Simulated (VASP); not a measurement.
VASP runs on Dy (space group P6_3/mmc) share one base input (PBE GGA, plane waves, VASP's PBE PAW potentials (set 64)) and change the settings named in each case.

**KPOINTS**
```
K-points
0
Gamma
 10 10 6
0 0 0
```

INCAR:
```
! general
SYSTEM  = Dy
PREC    = Accurate
ENCUT   = 300
LREAL   = F
LASPH   = T

! electronic loop
EDIFF   = 1E-6
NELM    = 100
ALGO    = Normal
LMAXMIX = 6

! smearing
ISMEAR  = 0
SIGMA   = 0.2

! functional
GGA     = PE

! spin
ISPIN   = 2

! ions
ISIF    = 2

! output
LWAVE   = F
LCHARG  = F
LORBIT  = 11
```

### POSCAR
```
Dy
1
    3.7134320000     0.0000000000     0.0000000000
   -1.8567160000     3.2159260000     0.0000000000
    0.0000000000     0.0000000000     5.6879690000
Dy
2
Direct
  0.3333330000   0.6666670000   0.2500000000
  0.6666670000   0.3333330000   0.7500000000
```

POTCAR, in this order: Dy (PBE.64 set). Program: vasp_std. The INCAR's line for the spin-polarised start is left out here.

| change | E(σ→0) (eV/atom) | pressure (GPa) | moment (μB per two-atom cell) | −TS (eV per cell) |
|---|---|---|---|---|
| base run | -7.8121 | -0.75 | 9.74 | -0.2461 |
| EDIFF = 1E-01 | -7.8485 | -16.67 | 9.80 | -0.1929 |
| EDIFF = 1E-02 | -7.8037 | 4.84 | 9.80 | -0.2964 |
| EDIFF = 1E-03 | -7.8109 | 1.51 | 9.74 | -0.2506 |
| EDIFF = 1E-04 | -7.8121 | -0.05 | 9.73 | -0.2460 |
| EDIFF = 1E-05 | -7.8120 | -0.63 | 9.74 | -0.2464 |
| EDIFF = 1E-06 | -7.8121 | -0.75 | 9.74 | -0.2461 |
| EDIFF = 1E-08 | -7.8121 | -0.79 | 9.74 | -0.2461 |
| EDIFF = 1E-10 | -7.8121 | -0.78 | 9.74 | -0.2461 |
| EDIFF = 1E-12 (crashed) | - | - | - | - |
| IVDW = 10 | -10.2823 | -4.06 | 9.74 | -0.2461 |
| IVDW = 11 | -8.1523 | -2.58 | 9.74 | -0.2461 |
| GGA = RP, IVDW = 11 | -8.0083 | -0.19 | 9.80 | -0.2317 |

A loose EDIFF spoils the pressure sooner than the energy: at 1E-03 the energy is -7.8109 eV/atom against -7.8121 in the base run, but the pressure is 1.51 GPa against -0.75. The pressures at 1E-01 and 1E-02 are those of unconverged densities.

IVDW = 10 is the D2 correction, whose published parameters end at Xe, so its row for Dy lies outside the method's domain.

Energies of different potentials or functionals have different zeros.  The run has a spin-polarised start. At 300 eV the pressure can carry a Pulay error.

Left out are runs that ran out of time, are held back, or changed the cell or the kind of run, fixed moments of cells without a moment, rows past the twelfth, gaps on odd meshes, pressures of charged cells and columns that move by less than the noise.

The structure comes from a computed database's Dy entry; how it stands against other phases isn't given here. The cell was not relaxed at this level, its lattice was scaled by up to 2.5 %. The spin order is ferromagnetic, as the start imposed; others were not tried. The 4f electrons are in the valence, without a Hubbard U or spin–orbit coupling, so the moment is that of the spins alone.
